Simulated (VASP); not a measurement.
Method: PBEsol GGA, VASP's PBE PAW potentials (set 64) (plane waves; VASP).

Input for VASP

INCAR:
```
# general
SYSTEM  = MnAs
PREC    = Accurate
ENCUT   = 400
LREAL   = .False.   # projection in real space or not
LASPH   = .True.   # aspherical one-centre terms

# electronic loop
EDIFF   = 1E-6
NELM    = 100   # most electronic steps
ALGO    = Normal
LMAXMIX = 4   # l cut-off of mixed one-centre charges

# smearing
ISMEAR  = 1   # Methfessel-Paxton
SIGMA   = 0.1

# functional
GGA     = PS

# spin
ISPIN   = 2   # spin-polarised
MAGMOM  = 4.0 4.0 0.0 0.0

# ions
IBRION  = 2   # conjugate gradients
NSW     = 60   # most ionic steps
ISIF    = 3
EDIFFG  = -0.02   # ionic stop

# output
LWAVE   = .False.
LCHARG  = .False.
LORBIT  = 10
```

File POSCAR:
```
MnAs
1.0
  4.2292004066   0.0000000000   0.0000000000
 -2.1146002033   3.6625947342   0.0000000000
  0.0000000000   0.0000000000   4.9210176455
Mn As
2 2
Cartesian
 -0.0000021146   2.4417310437   4.6161883569
  2.1146023179   1.2208636905   2.1556795342
 -0.0000021146   2.4417310437   2.1502109057
  2.1146023179   1.2208636905   4.6107197284
```

KPOINTS:
```
Automatic mesh
0
Gamma
8 8 6
0 0 0
```

POTCAR, in this order: Mn_pv As (PBE.64 set). Program: vasp_std.

The run wrote:

File OSZICAR:
```
       N       E                     dE             d eps       ncg     rms          rms(c)
DAV:   1     0.287381779755E+03    0.28738E+03   -0.18141E+04  4696   0.124E+03
DAV:   2    -0.146048285375E+02   -0.30199E+03   -0.29003E+03  4266   0.360E+02
DAV:   3    -0.317993383540E+02   -0.17195E+02   -0.16771E+02  4884   0.929E+01
DAV:   4    -0.321555342737E+02   -0.35620E+00   -0.35503E+00  4540   0.129E+01
DAV:   5    -0.321601672175E+02   -0.46329E-02   -0.46322E-02  4660   0.173E+00    0.181E+01
DAV:   6    -0.322830488197E+02   -0.12288E+00   -0.35961E+01  4440   0.615E+01    0.209E+01
DAV:   7    -0.291130980163E+02    0.31700E+01   -0.14892E+01  4334   0.438E+01    0.586E+00
DAV:   8    -0.291905212497E+02   -0.77423E-01   -0.10394E+00  4378   0.559E+00    0.298E+00
DAV:   9    -0.291667315159E+02    0.23790E-01   -0.14900E-01  4612   0.351E+00    0.118E+00
DAV:  10    -0.291684127520E+02   -0.16812E-02   -0.22825E-02  4292   0.996E-01    0.482E-01
DAV:  11    -0.291688754054E+02   -0.46265E-03   -0.33754E-03  4760   0.519E-01    0.171E-01
DAV:  12    -0.291690382614E+02   -0.16286E-03   -0.50289E-04  4620   0.160E-01    0.703E-02
DAV:  13    -0.291690590356E+02   -0.20774E-04   -0.34575E-05  4916   0.429E-02    0.233E-02
DAV:  14    -0.291690641261E+02   -0.50906E-05   -0.10720E-05  4282   0.206E-02    0.948E-03
DAV:  15    -0.291690643091E+02   -0.18299E-06   -0.24783E-06  3620   0.997E-03
   1 F= -.29169064E+02 E0= -.29169146E+02  d E =-.291691E+02  mag=     6.5274
       N       E                     dE             d eps       ncg     rms          rms(c)
DAV:   1    -0.295576289880E+02   -0.38856E+00   -0.51949E+00  4360   0.263E+01    0.580E+00
DAV:   2    -0.295602969366E+02   -0.26679E-02   -0.35383E+00  4436   0.221E+01    0.686E+00
DAV:   3    -0.291878408609E+02    0.37246E+00   -0.10359E+00  4392   0.124E+01    0.112E+00
DAV:   4    -0.291830464322E+02    0.47944E-02   -0.82656E-02  4264   0.132E+00    0.636E-01
DAV:   5    -0.291794212768E+02    0.36252E-02   -0.12411E-02  4724   0.108E+00    0.187E-01
DAV:   6    -0.291794302863E+02   -0.90094E-05   -0.73177E-04  4264   0.223E-01    0.115E-01
DAV:   7    -0.291794087237E+02    0.21563E-04   -0.13066E-04  4714   0.885E-02    0.300E-02
DAV:   8    -0.291794129684E+02   -0.42447E-05   -0.15000E-05  4520   0.274E-02    0.122E-02
DAV:   9    -0.291794132814E+02   -0.31295E-06   -0.76691E-07  2280   0.715E-03
   2 F= -.29179413E+02 E0= -.29179029E+02  d E =-.103490E-01  mag=     6.2214
       N       E                     dE             d eps       ncg     rms          rms(c)
DAV:   1    -0.291821967508E+02   -0.27838E-02   -0.36076E-02  4336   0.222E+00    0.497E-01
DAV:   2    -0.291829087855E+02   -0.71203E-03   -0.29152E-02  4438   0.201E+00    0.629E-01
DAV:   3    -0.291795901898E+02    0.33186E-02   -0.81445E-03  4440   0.110E+00    0.854E-02
DAV:   4    -0.291795426020E+02    0.47588E-04   -0.58921E-04  4240   0.114E-01    0.590E-02
DAV:   5    -0.291795145688E+02    0.28033E-04   -0.11303E-04  4692   0.906E-02    0.159E-02
DAV:   6    -0.291795141353E+02    0.43350E-06   -0.37810E-06  4210   0.138E-02
   3 F= -.29179514E+02 E0= -.29179065E+02  d E =-.104498E-01  mag=     6.1870
       N       E                     dE             d eps       ncg     rms          rms(c)
DAV:   1    -0.291902407635E+02   -0.10726E-01   -0.14443E-01  4354   0.443E+00    0.995E-01
DAV:   2    -0.291931195529E+02   -0.28788E-02   -0.11637E-01  4446   0.401E+00    0.127E+00
DAV:   3    -0.291797495701E+02    0.13370E-01   -0.33324E-02  4440   0.221E+00    0.173E-01
DAV:   4    -0.291795686769E+02    0.18089E-03   -0.24167E-03  4242   0.226E-01    0.119E-01
DAV:   5    -0.291794629306E+02    0.10575E-03   -0.43584E-04  4698   0.181E-01    0.318E-02
DAV:   6    -0.291794626071E+02    0.32353E-06   -0.15146E-05  4238   0.275E-02    0.184E-02
DAV:   7    -0.291794621872E+02    0.41991E-06   -0.33350E-06  4288   0.109E-02
   4 F= -.29179462E+02 E0= -.29178944E+02  d E =-.103979E-01  mag=     6.1160
       N       E                     dE             d eps       ncg     rms          rms(c)
DAV:   1    -0.291842358008E+02   -0.47732E-02   -0.62131E-02  4332   0.291E+00    0.663E-01
DAV:   2    -0.291857888946E+02   -0.15531E-02   -0.53513E-02  4440   0.271E+00    0.840E-01
DAV:   3    -0.291796529194E+02    0.61360E-02   -0.14601E-02  4440   0.146E+00    0.116E-01
DAV:   4    -0.291795759137E+02    0.77006E-04   -0.10549E-03  4264   0.165E-01    0.789E-02
DAV:   5    -0.291795320853E+02    0.43828E-04   -0.22785E-04  4652   0.119E-01    0.236E-02
DAV:   6    -0.291795327815E+02   -0.69620E-06   -0.94696E-06  4318   0.222E-02
   5 F= -.29179533E+02 E0= -.29179051E+02  d E =-.104685E-01  mag=     6.1617
       N       E                     dE             d eps       ncg     rms          rms(c)
DAV:   1    -0.292119011099E+02   -0.32369E-01   -0.40182E-01  4356   0.698E+00    0.163E+00
DAV:   2    -0.292160645254E+02   -0.41634E-02   -0.31647E-01  4416   0.661E+00    0.203E+00
DAV:   3    -0.291813376151E+02    0.34727E-01   -0.91134E-02  4422   0.366E+00    0.300E-01
DAV:   4    -0.291807425564E+02    0.59506E-03   -0.65184E-03  4264   0.364E-01    0.189E-01
DAV:   5    -0.291804367469E+02    0.30581E-03   -0.10956E-03  4672   0.292E-01    0.486E-02
DAV:   6    -0.291804332705E+02    0.34764E-05   -0.47835E-05  4260   0.564E-02    0.314E-02
DAV:   7    -0.291804314481E+02    0.18224E-05   -0.14459E-05  4600   0.277E-02    0.114E-02
DAV:   8    -0.291804305501E+02    0.89801E-06   -0.81102E-07  2442   0.715E-03
   6 F= -.29180431E+02 E0= -.29180011E+02  d E =-.897769E-03  mag=     6.0754
```

### OUTCAR
```
------------------------ aborting loop because EDIFF is reached ----------------------------------------
  FORCE on cell =-STRESS in cart. coord.  units (eV):
  Direction    XX          YY          ZZ          XY          YZ          ZX
  --------------------------------------------------------------------------------------
  Total       -0.0490581     -0.0490581      0.0069726      0.0000000      0.0000000      0.0000000
  in kB       -1.0634980     -1.0634978      0.1511549      0.0000000      0.0000000      0.0000000
  external PRESSURE =      -0.6586136 kB  Pullay stress =       0.0000000 kB
  volume of cell :       73.91
      direct lattice vectors                 reciprocal lattice vectors
     4.196038737  0.000000000  0.000000000     0.238320011  0.137594132  0.000000000
    -2.098019369  3.633875892 -0.000000000     0.000000000  0.275188264  0.000000000
     0.000000000 -0.000000000  4.847025861     0.000000000  0.000000000  0.206312083
 POSITION                                       TOTAL-FORCE (eV/Angst)
 -----------------------------------------------------------------------------------
     -0.00000      2.42259      4.54398         0.000000     -0.000000      0.001847
      2.09802      1.21129      2.12047        -0.000000      0.000000      0.001847
     -0.00000      2.42259      2.12068         0.000000     -0.000000     -0.001847
      2.09802      1.21129      4.54419         0.000000     -0.000000     -0.001847
 -----------------------------------------------------------------------------------
    total drift:                               -0.001503      0.000868      0.000183
  FREE ENERGIE OF THE ION-ELECTRON SYSTEM (eV)
  ---------------------------------------------------
  free  energy   TOTEN  =       -29.1804305501 eV

  energy  without entropy=      -29.1791719734  energy(sigma->0) =      -29.18001102

 total charge

# of ion       s       p       d       tot
------------------------------------------
    1        0.313   6.253   5.137  11.703
    2        0.313   6.253   5.137  11.703
    3        1.222   1.582   0.062   2.866
    4        1.222   1.582   0.062   2.866
--------------------------------------------------
tot          3.071  15.669  10.398  29.138

 magnetization (x)

# of ion       s       p       d       tot
------------------------------------------
    1        0.053   0.030   2.948   3.030
    2        0.053   0.030   2.948   3.030
    3       -0.002  -0.130   0.011  -0.120
    4       -0.002  -0.130   0.011  -0.120
--------------------------------------------------
tot          0.102  -0.200   5.917   5.819

 reached required accuracy - stopping structural energy minimisation
```
(Selected blocks of OUTCAR.)

File CONTCAR:
```
MnAs
   1.00000000000000
     4.1960387372714116    0.0000000000000000    0.0000000000000000
    -2.0980193686357058    3.6338758921212562   -0.0000000000000000
     0.0000000000000000   -0.0000000000000000    4.8470258614924111
  Mn              As
     2     2
Direct
     0.3333330000000032    0.6666669999999968    0.9374787904144093
     0.6666669999999968    0.3333330000000032    0.4374787904144093
     0.3333330000000032    0.6666669999999968    0.4375212095855907
     0.6666669999999968    0.3333330000000032    0.9375212095855907
```

Energy and stress use the plane-wave basis of the starting cell. The moments were started parallel, and other spin orders were not tried in this run.

The structure was generated: MnAs was put into the wurtzite type (P6_3mc), which need not be its known phase. This run relaxes it. It ends in space group P6_3/mmc. Symmetry was kept, so distortions that lower it aren't found. The start is the result of an earlier pass.
